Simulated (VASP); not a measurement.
These are PBE GGA, VASP's PBE PAW potentials (set 64) (plane waves; VASP 6.6.1) values and carry that method's errors.

A VASP calculation is set up with these files.

### POSCAR
```
AlB2
1
    2.9893060000     0.0000000000     0.0000000000
   -1.4946530000     2.5888150000     0.0000000000
    0.0000000000     0.0000000000     3.2602560000
Al B
1 2
Direct
  0.0000000000   0.0000000000   0.0000000000
  0.6666670000   0.3333330000   0.5000000000
  0.3333330000   0.6666670000   0.5000000000
```

**INCAR**
```
SYSTEM = AlB2
PREC = Accurate
ENCUT = 400
EDIFF = 1E-6
NELM = 100
ALGO = Normal
LREAL = .FALSE.
LASPH = .TRUE.
ISMEAR = -1
SIGMA = 0.05
GGA = PE
LWAVE = .FALSE.
LCHARG = .FALSE.
ISIF = 2
```

File KPOINTS:
```
Regular mesh
0
G
  17 17 13
0 0 0
```

POTCAR, in this order: Al B (PBE.64 set). Program: vasp_std.

What VASP printed:

OUTCAR:
```
 ion  position               nearest neighbor table
   1  0.000  0.000  0.000-   2 2.37   3 2.37   2 2.37   3 2.37   2 2.37   2 2.37   3 2.37   3 2.37
                             2 2.37   2 2.37   3 2.37   3 2.37
   2  0.667  0.333  0.500-   3 1.73   3 1.73   3 1.73   1 2.37   1 2.37   1 2.37   1 2.37   1 2.37
                             1 2.37
   3  0.333  0.667  0.500-   2 1.73   2 1.73   2 1.73   1 2.37   1 2.37   1 2.37   1 2.37   1 2.37
                             1 2.37
  LATTYP: Found a hexagonal cell.
 ALAT       =     2.9893060000
 C/A-ratio  =     1.0906397672
 Subroutine PRICEL returns:
 Original cell was already a primitive cell.
 Subroutine GETGRP returns: Found 24 space group operations
The static configuration has the point symmetry D_6h.
The dynamic configuration has the point symmetry D_6h.
 Subroutine INISYM returns: Found 24 space group operations
 Subroutine IBZKPT returns following result:
 Found    231 irreducible k-points:

 Following reciprocal coordinates:
            Coordinates               Weight
  0.000000  0.000000  0.000000      1.000000
  0.058824  0.000000  0.000000      6.000000
  0.117647  0.000000  0.000000      6.000000
  0.176471  0.000000  0.000000      6.000000
...
```

### OSZICAR
```
       N       E                     dE             d eps       ncg     rms          rms(c)
DAV:   1    -0.523859830341E+00   -0.52386E+00   -0.33911E+03  4200   0.692E+02
DAV:   2    -0.186991185594E+02   -0.18175E+02   -0.17026E+02  5456   0.102E+02
DAV:   3    -0.188665133660E+02   -0.16739E+00   -0.16560E+00  4888   0.117E+01
DAV:   4    -0.188670359786E+02   -0.52261E-03   -0.52225E-03  5768   0.471E-01
DAV:   5    -0.188670362677E+02   -0.28912E-06   -0.28954E-06  5160   0.904E-03    0.559E+00
DAV:   6    -0.174794524796E+02    0.13876E+01   -0.30393E+00  4272   0.103E+01    0.260E+00
DAV:   7    -0.172814678548E+02    0.19798E+00   -0.96521E-01  4976   0.580E+00    0.907E-01
DAV:   8    -0.172788161632E+02    0.26517E-02   -0.12779E-02  4184   0.124E+00    0.174E-01
DAV:   9    -0.172787138375E+02    0.10233E-03   -0.88806E-04  5608   0.194E-01    0.668E-02
DAV:  10    -0.172787120205E+02    0.18170E-05   -0.31187E-05  4688   0.438E-02    0.184E-02
DAV:  11    -0.172787125982E+02   -0.57773E-06   -0.11519E-06  4328   0.112E-02
   1 F= -.17278713E+02 E0= -.17276983E+02  d E =-.345862E-02
```

File OUTCAR:
```
------------------------ aborting loop because EDIFF is reached ----------------------------------------
  FORCE on cell =-STRESS in cart. coord.  units (eV):
  Direction    XX          YY          ZZ          XY          YZ          ZX
  --------------------------------------------------------------------------------------
  Total        0.7371650      0.7371651      0.3900262     -0.0000000      0.0000000      0.0000000
  in kB       46.8114632     46.8114656     24.7674491     -0.0000000      0.0000000      0.0000000
  external PRESSURE =      39.4634593 kB  Pullay stress =       0.0000000 kB
  volume of cell :       25.23
      direct lattice vectors                 reciprocal lattice vectors
     2.989306000  0.000000000  0.000000000     0.334525806  0.193138560  0.000000000
    -1.494653000  2.588815000  0.000000000     0.000000000  0.386277119  0.000000000
     0.000000000  0.000000000  3.260256000     0.000000000  0.000000000  0.306724380
 POSITION                                       TOTAL-FORCE (eV/Angst)
 -----------------------------------------------------------------------------------
      0.00000      0.00000      0.00000         0.000000      0.000000      0.000000
      1.49465      0.86294      1.63013         0.000000      0.000000     -0.000000
     -0.00000      1.72588      1.63013        -0.000000     -0.000000      0.000000
 -----------------------------------------------------------------------------------
    total drift:                                0.000000     -0.000000      0.000000
  FREE ENERGIE OF THE ION-ELECTRON SYSTEM (eV)
  ---------------------------------------------------
  free  energy   TOTEN  =       -17.2787125982 eV

  energy  without entropy=      -17.2752539750  energy(sigma->0) =      -17.27698329
```
(Selected blocks of OUTCAR.)

At this cut-off the stress carries a Pulay error, which pulls relaxed volumes low.

The structure comes from a computed database's AlB2 entry; how it stands against other phases isn't given here. The cell was not relaxed at this level. The electron count is odd and the run is not spin-polarised, which forces a metal.
